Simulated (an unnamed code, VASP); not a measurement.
# MgCl2 in VASP and in the unnamed code

```
Mg Cl
1.0
     3.51568    0.00000    0.00000
    -1.75784    3.04467    0.00000
     0.00000    0.00000   32.00000
Mg Cl
1 2
Direct
  0.00000 0.00000 0.50000
  0.33333 0.66667 0.54812
  0.33333 0.66667 0.45188
```

The cell was built by a generator and needn't be a form met in nature.

Alike in both runs: functional PBE; dispersion D3(BJ); k mesh 9 × 9 × 1; occupations gaussian, width 0.1 eV; no spin polarisation.

The unnamed code relaxed the structure, and its values are those at the end. VASP's run is a single point on that final structure, the one shown.

|  | VASP | unnamed code |
| --- | --- | --- |
| version | VASP 6.6.1 | unnamed code |
| potentials or method | VASP PAW PBE potentials, release 64 (Mg, Cl) | scalar-relativistic, plane waves, PAW |
| plane-wave cutoff (eV) | 520 | 420 |
| valence electrons in the cell | 16 | 24 |

```csv
,VASP,unnamed code,unnamed code less VASP
gap on the k mesh at the Fermi level (eV),4.89,4.89,+0.003
least direct gap on the mesh (eV),4.89,4.89,+0.003
rms of the force components (eV/Å),0.009,0.000,-0.0091
```

With one functional, cell and mesh, what is left measures potentials, basis and numerics. The two sets of potentials don't hold the same shells in valence.

As with any semilocal functional, this PBE gap is likely too small.
